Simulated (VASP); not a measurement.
# YB6 (P1) in VASP: single point with r2SCAN

Aim: the single point of YB6 with r2SCAN.

All numbers are computed with VASP 6.6.1; they aren't measurements. Logs are shortened: lines on timing, memory, paths and dates and some standing lists are left out, and cuts for length are marked.

### 1 The cell of the first run

The typed cell holds 7 atoms: a = 4.121 Å, b = 4.165 Å, c = 4.126 Å, α = 89.45°, β = 89.28°, γ = 88.68°.

### 2 Single point, r2SCAN

Contents of POSCAR:

```
YB6
1.0
    4.1210153100      0.0475034500      0.0259160500
    0.0475034500      4.1642550900      0.0198571600
    0.0259160500      0.0198571600      4.1263096000
Y B
1 6
Direct
    0.0062840000      0.0014050000      0.9990100000
    0.2048870000      0.4961560000      0.5019950000
    0.4915800000      0.2132780000      0.4973880000
    0.7899580000      0.4990950000      0.5117880000
    0.5058600000      0.7970310000      0.4965650000
    0.5014930000      0.5027470000      0.2032440000
    0.4970060000      0.4922990000      0.7886450000
```

Contents of INCAR.step1:

```
SYSTEM = YB6
PREC = Accurate
ENCUT = 550
ISMEAR = -5
SIGMA = 0.1
LREAL = .FALSE.
LASPH = .TRUE.
NELM = 120
NBANDS = 24
GGA = PE
ALGO = Normal
EDIFF = 1E-5
LWAVE = .TRUE.
LCHARG = .FALSE.
GGA_COMPAT = .FALSE.
```

Contents of INCAR.step2:

```
SYSTEM = YB6
PREC = Accurate
ENCUT = 550
EDIFF = 1E-6
ISMEAR = -5
SIGMA = 0.1
LREAL = .FALSE.
LASPH = .TRUE.
NELM = 120
ALGO = Normal
ISIF = 2
LWAVE = .FALSE.
LCHARG = .FALSE.
METAGGA = R2SCAN
LMIXTAU = .TRUE.
NBANDS = 24
ISTART = 1
GGA_COMPAT = .FALSE.
```

Contents of KPOINTS:

```
Automatic mesh
0
G
  5 4 4
  0 0 0
```

Potentials or basis: VASP PAW PBE potentials, release 64 (Y_sv, B).

Started as:

```
$ cat potpaw_PBE.64/Y_sv/POTCAR potpaw_PBE.64/B/POTCAR > POTCAR
$ cp INCAR.step1 INCAR
$ mpirun -np 1 vasp_std > vasp.out
$ cp INCAR.step2 INCAR
$ mpirun -np 1 vasp_std > vasp.out
```

OUTCAR:

```text
SYSTEM = YB6
   PREC = Accurate
   ENCUT = 550
   EDIFF = 1E-6
   ISMEAR = -5
   LREAL = .FALSE.
   LASPH = .TRUE.
   NELM = 120
   ISIF = 2
   METAGGA = R2SCAN
   ISTART = 1

 ion  position               nearest neighbor table
   1  0.006  0.001  0.999-   6 3.00   3 3.00   4 3.00   2 3.01   5 3.02   5 3.02   7 3.02   7 3.02
                             7 3.03   5 3.03   6 3.03   3 3.04   2 3.04   2 3.05   3 3.06   4 3.07
   2  0.205  0.496  0.502-   3 1.65   7 1.70   4 1.71   6 1.73   5 1.78   1 3.01   1 3.04   1 3.05
                             1 3.07
   3  0.492  0.213  0.497-   2 1.65   7 1.68   6 1.70   4 1.73   5 1.73   1 3.00   1 3.04   1 3.06
                             1 3.09
   4  0.790  0.499  0.512-   7 1.65   5 1.69   2 1.71   3 1.73   6 1.75   1 3.00   1 3.07   1 3.09
                             1 3.10
   5  0.506  0.797  0.497-   4 1.69   6 1.73   3 1.73   7 1.74   2 1.78   1 3.02   1 3.02   1 3.03
                             1 3.08
   6  0.501  0.503  0.203-   3 1.70   7 1.71   2 1.73   5 1.73   4 1.75   1 3.00   1 3.03   1 3.08
                             1 3.08
   7  0.497  0.492  0.789-   4 1.65   3 1.68   2 1.70   6 1.71   5 1.74   1 3.02   1 3.02   1 3.03
                             1 3.15

  Warning from LATTYP: Got some problem with cell dimensions!
  Tried to take original basis but could not verify dimensions!
  LATTYP: Found a triclinic cell.
 ALAT       =     4.1213705736
 B/A-ratio  =     1.4052302833
 C/A-ratio  =     1.0012297339
 COS(alpha) =     0.0020429684
 COS(beta)  =     0.0126234273
 COS(gamma) =     0.6951163204

  Lattice vectors:

 A1 = (  -4.1210153100,  -0.0475034500,  -0.0259160500)
 A2 = (  -4.0735118600,   4.1167516400,  -0.0060588900)
 A3 = (  -0.0259160500,  -0.0198571600,  -4.1263096000)

Analysis of symmetry for initial positions (statically):
=====================================================================
 Subroutine PRICEL returns:
 Original cell was already a primitive cell.

 Routine SETGRP: Setting up the symmetry group for a
 triclinic supercell.

 Subroutine GETGRP returns: Found  1 space group operations
 (whereof  1 operations were pure point group operations)
 out of a pool of  2 trial point group operations.

The static configuration has the point symmetry C_1 .

Analysis of symmetry for dynamics (positions and initial velocities):
=====================================================================
 Subroutine PRICEL returns:
 Original cell was already a primitive cell.

 Routine SETGRP: Setting up the symmetry group for a
 triclinic supercell.

 Subroutine GETGRP returns: Found  1 space group operations
 (whereof  1 operations were pure point group operations)
 out of a pool of  2 trial point group operations.

The dynamic configuration has the point symmetry C_1 .

 Subroutine INISYM returns: Found  1 space group operations
 (whereof  1 operations are pure point group operations),
 and found     1 'primitive' translations

----------------------------------------------------------------------------------------

                                     Primitive cell

  volume of cell :      70.7977

  direct lattice vectors                    reciprocal lattice vectors
     4.121015310  0.047503450  0.025916050     0.242699980 -0.002761378 -0.001511033
     0.047503450  4.164255090  0.019857160    -0.002761378  0.240175916 -0.001138462
     0.025916050  0.019857160  4.126309600    -0.001511033 -0.001138462  0.242362271

  length of vectors
     4.121370574  4.164573368  4.126438763     0.242720392  0.240194488  0.242369655

  position of ions in fractional coordinates (direct lattice)
     0.006284000  0.001405000  0.999010000
     0.204887000  0.496156000  0.501995000
     0.491580000  0.213278000  0.497388000
     0.789958000  0.499095000  0.511788000
     0.505860000  0.797031000  0.496565000
     0.501493000  0.502747000  0.203244000
     0.497006000  0.492299000  0.788645000

  ion indices of the primitive-cell ions
   primitive index   ion index
                 1           1
                 2           2
                 3           3
                 4           4
                 5           5
                 6           6
                 7           7

----------------------------------------------------------------------------------------

 KPOINTS: Automatic mesh

Automatic generation of k-mesh.
 Grid dimensions read from file:
 generate k-points for:    5    4    4

 Generating k-lattice:

  Cartesian coordinates                     Fractional coordinates (reciprocal lattice)
     0.048539996 -0.000552276 -0.000302207     0.200000000  0.000000000  0.000000000
    -0.000690344  0.060043979 -0.000284616    -0.000000000  0.250000000  0.000000000
    -0.000377758 -0.000284616  0.060590568     0.000000000  0.000000000  0.250000000

  Length of vectors
     0.048544078  0.060048622  0.060592414

  Shift w.r.t. Gamma in fractional coordinates (k-lattice)
     0.000000000  0.000000000  0.000000000

 TETIRR: Found    240 inequivalent tetrahedra from      480

 Subroutine IBZKPT returns following result:
 ===========================================

 Found     42 irreducible k-points:

 Following reciprocal coordinates:
            Coordinates               Weight
  0.000000  0.000000  0.000000      1.000000
  0.200000 -0.000000 -0.000000      2.000000
  0.400000  0.000000 -0.000000      2.000000
  0.000000  0.250000  0.000000      2.000000
  0.200000  0.250000  0.000000      2.000000
  0.400000  0.250000  0.000000      2.000000
[... 16 lines left out ...]
  0.200000  0.500000  0.250000      2.000000
  0.400000  0.500000  0.250000      2.000000
 [... further k-points ...]
   k-points           NKPTS =     42   k-points in BZ     NKDIM =     42   number of bands    NBANDS=     24
   number of dos      NEDOS =    301   number of ions     NIONS =      7
   total plane-waves  NPLWV =  32768
   dimension x,y,z NGX =    32 NGY =   32 NGZ =   32
   dimension x,y,z NGXF=    64 NGYF=   64 NGZF=   64
   ions per type =               1   6
   NGX,Y,Z   is equivalent  to a cutoff of  12.91, 12.77, 12.89 a.u.
   NGXF,Y,Z  is equivalent  to a cutoff of  25.82, 25.55, 25.78 a.u.
 SYSTEM =  YB6
   PREC   = accura    normal or accurate (medium, high low for compatibility)
   ISTART =      1    job   : 0-new  1-cont  2-samecut
   ICHARG =      0    charge: 1-file 2-atom 10-const
   ISPIN  =      1    spin polarized calculation?
   LNONCOLLINEAR =      F non collinear calculations
   LSORBIT =      F    spin-orbit coupling
   LASPH  =      T    aspherical Exc in radial PAW
   ENCUT  =  550.0 eV  40.42 Ry    6.36 a.u.   7.88  7.96  7.89*2*pi/ulx,y,z
   NELM   =    120;   NELMIN=  2; NELMDL=  0     # of ELM steps
   EDIFF  = 0.1E-05   stopping-criterion for ELM
   LREAL  =      F    real-space projection
   EDIFFG = 0.1E-04   stopping-criterion for IOM
   NSW    =      0    number of steps for IOM
   IBRION =     -1    ionic relax: 0-MD 1-quasi-New 2-CG
   NFREE  =      0    steps in history (QN), initial steepest desc. (CG)
   ISIF   =      2    stress and relaxation
   ISYM   =      2    0-nonsym 1-usesym 2-fastsym
   POTIM  = 0.5000    time-step for ionic-motion
   TEBEG  =    0.0;   TEEND  =   0.0 temperature during run
   PSTRESS=    0.0 pullay stress
   NELECT =      29.0000    total number of electrons
   NUPDOWN=      -1.0000    fix difference up-down
   EMIN   =  10.00;   EMAX   =-10.00  energy-range for DOS
   EFERMI =   0.00;   METHOD = LEGACY
   ISMEAR =    -5;   SIGMA  =   0.10  broadening in eV -4-tet -1-fermi 0-gaus
   EFERMI_NEDOS =   21; number of points for ismear=-14 and -15
   IALGO  =     38    algorithm
   IMIX   =      4    mixing-type and parameters
     AMIX     =   0.40;   BMIX     =  1.00
     AMIX_MAG =   1.60;   BMIX_MAG =  1.00
  volume/ion in A,a.u.               =      10.11        68.25
  Fermi-wavevector in a.u.,A,eV,Ry     =   1.215816  2.297558 20.112233  1.478207
  Thomas-Fermi vector in A             =   2.351190
   LORBIT       =      0    0 simple, 1 ext, 2 COOP (PROOUT), +10 PAW based schemes
   METAGGA = R2SCAN    functional components
   LHFCALC =     F    Hartree Fock is set to
   AEXX    =    0.0000 exact exchange contribution
   IVDW    =     0    specifies the selected vdW correction
   LEPSILON=     F    determine dielectric tensor
   LRPA    =     F    only Hartree local field effects (RPA)
 non-spin polarized calculation
 Fermi weights with tetrahedron method with Bloechl corrections
  energy-cutoff  :      550.00
  volume of cell :       70.80
 maximum number of plane-waves:      2088
   NGX = 15   NGY = 15   NGZ = 15

 number of electron      29.0000000 magnetization

 Free energy of the ion-electron system (eV)
  ---------------------------------------------------
  ext. energy  EPLUGINS =         0.00000000
  ---------------------------------------------------
  free energy    TOTEN  =       -67.21945379 eV

  energy without entropy =      -67.21945379  energy(sigma->0) =      -67.21945379

 E-fermi :   6.5638     XC(G=0): -11.6616

 val. band max:        6.5481698452   @ k =  -0.0000   0.2500   0.2500
 cond. band min:       6.6501712420   @ k =   0.2000   0.2500   0.5000
 fundamental gap:      0.1020013968
 Fermi energy:         6.5637544873

 k-point     1 :       0.0000    0.0000    0.0000
  band No.  band energies     occupation
      1     -39.5988      2.00000
      2     -18.8701      2.00000
      3     -18.8528      2.00000
      4     -18.8275      2.00000
      5     -10.9332      2.00000
      6      -2.6239      2.00000
[... 16 lines left out ...]
     23      11.3054      0.00000
     24      12.3020      0.00000

 k-point     2 :       0.2000   -0.0000   -0.0000
  band No.  band energies     occupation
      1     -39.5976      2.00000
      2     -18.8799      2.00000
      3     -18.8492      2.00000
      4     -18.8476      2.00000
      5     -10.8019      2.00000
      6      -4.0672      2.00000
[... 16 lines left out ...]
     23      10.2745      0.00000
     24      13.6282      0.00000

 k-point     3 :       0.4000    0.0000   -0.0000
  band No.  band energies     occupation
      1     -39.5956      2.00000
      2     -18.9255      2.00000
      3     -18.8503      2.00000
      4     -18.8425      2.00000
      5     -10.5634      2.00000
      6      -5.1887      2.00000
[... 16 lines left out ...]
     23      12.0552      0.00000
     24      12.5534      0.00000

 k-point     4 :       0.0000    0.2500    0.0000
  band No.  band energies     occupation
      1     -39.5973      2.00000
      2     -18.9098      2.00000
      3     -18.8501      2.00000
      4     -18.8252      2.00000
      5     -10.7470      2.00000
      6      -4.4483      2.00000
[... 16 lines left out ...]
     23      10.7027      0.00000
     24      13.8682      0.00000

 k-point     5 :       0.2000    0.2500    0.0000
  band No.  band energies     occupation
      1     -39.5960      2.00000
      2     -18.9078      2.00000
      3     -18.8569      2.00000
      4     -18.8428      2.00000
      5     -10.6526      2.00000
      6      -4.4082      2.00000
[... 451 lines left out ...]
 k-point    22 :       0.0000    0.5000    0.2500
  band No.  band energies     occupation
      1     -39.5940      2.00000
      2     -18.9429      2.00000
      3     -18.8878      2.00000
      4     -18.8167      2.00000
      5     -10.4503      2.00000
      6      -4.9901      2.00000
[... 16 lines left out ...]
     23      12.4762      0.00000
     24      13.0402      0.00000

 k-point    23 :       0.2000    0.5000    0.2500
  band No.  band energies     occupation
      1     -39.5928      2.00000
      2     -18.9376      2.00000
      3     -18.8839      2.00000
      4     -18.8444      2.00000
      5     -10.3769      2.00000
      6      -4.8419      2.00000
[... 16 lines left out ...]
     23      12.2074      0.00000
     24      12.6237      0.00000

 k-point    24 :       0.4000    0.5000    0.2500
  band No.  band energies     occupation
      1     -39.5908      2.00000
      2     -18.9322      2.00000
      3     -18.8909      2.00000
      4     -18.8726      2.00000
      5     -10.2476      2.00000
      6      -4.6196      2.00000
[... 16 lines left out ...]
     23      12.0293      0.00000
     24      13.3131      0.00000

 [... further k-points ...]
[... 5 lines left out ...]
  --------------------------------------------------------------------------------------
  -------------------------------------------------------------------------------------
  Total       -0.3797309     -2.1336128     -0.6242076     -1.8315512      0.2430892     -0.8126856
  in kB       -8.5934417    -48.2843917    -14.1260324    -41.4486329      5.5011932    -18.3913541
  external PRESSURE =     -23.6679553 kB  Pullay stress =       0.0000000 kB

 VOLUME and BASIS-vectors are now :
 -----------------------------------------------------------------------------
  energy-cutoff  :      550.00
  volume of cell :       70.80
      direct lattice vectors                 reciprocal lattice vectors
     4.121015310  0.047503450  0.025916050     0.242699980 -0.002761378 -0.001511033
     0.047503450  4.164255090  0.019857160    -0.002761378  0.240175916 -0.001138462
     0.025916050  0.019857160  4.126309600    -0.001511033 -0.001138462  0.242362271

 POSITION                                       TOTAL-FORCE (eV/Angst)
 -----------------------------------------------------------------------------------
      0.05185      0.02599      4.12242        -0.035844     -0.024258      0.033602
      0.88092      2.08582      2.08655        -2.277275      0.974962     -0.025181
      2.04883      0.92137      2.06935         0.962237     -3.031096     -0.109788
      3.29240      2.12605      2.14218         2.480280     -0.237118     -1.071341
      2.13539      3.35293      2.07792        -0.874593      1.576171     -0.065046
      2.09581      2.12143      0.86163         0.003196      0.091455     -1.623745
      2.09199      2.08933      3.27685        -0.258001      0.649885      2.861499
 -----------------------------------------------------------------------------------
    total drift:                                0.000279     -0.000023     -0.000203

  FREE ENERGIE OF THE ION-ELECTRON SYSTEM (eV)
  ---------------------------------------------------
  free  energy   TOTEN  =       -67.2194537921 eV

  energy  without entropy=      -67.2194537921  energy(sigma->0) =      -67.21945379
```

It took 2.3 min on 1 thread of Intel Xeon Platinum 8559C (Emerald Rapids), shared host; peak memory 0.23 GiB.

Results:

| Property | Result |
| --- | --- |
| Free energy | -67.2195 eV |
| Pressure | -2.4 GPa |
| Largest force | 3.182 eV/Å |
| Band gap on the k mesh | zero (an odd number of electrons rules out a gap without spin polarisation) |

Forces on the atoms (eV/Å):
```
Y   -0.036 -0.024  0.034
B   -2.277  0.975 -0.025
B    0.962 -3.031 -0.110
B    2.480 -0.237 -1.071
B   -0.875  1.576 -0.065
B    0.003  0.091 -1.624
B   -0.258  0.650  2.861
```

Stress tensor (GPa, compression positive):
```
-0.86 -4.14 -1.84
-4.14 -4.83  0.55
-1.84  0.55 -1.41
```

Levels at points of the mesh, in eV from the Fermi level:
| k point | band 11 | band 12 | band 13 | band 14 | band 15 | band 16 | band 17 | band 18 |
| --- | --- | --- | --- | --- | --- | --- | --- | --- |
| (0.00, 0.00, 0.00) | -7.30 | -2.65 | -2.57 | -2.32 | 0.94 | 1.05 | 1.11 | 1.38 |
| (0.00, 0.50, 0.00) | -4.37 | -4.25 | -3.58 | -2.48 | -1.91 | 1.03 | 1.35 | 1.53 |
| (0.00, 0.00, 0.50) | -4.51 | -4.21 | -3.46 | -2.50 | -1.98 | 0.74 | 1.43 | 1.48 |
| (0.00, 0.50, 0.50) | -4.94 | -4.87 | -3.25 | -3.09 | 1.56 | 1.61 | 1.71 | 2.21 |

Caveat: the k points lie up to 0.38 Å⁻¹ apart, too coarse for converged energies and pressures of a metal; the PAW data sets were made with another functional, which shifts forces and pressure a little; tetrahedron occupations give inexact forces and stress in metals.
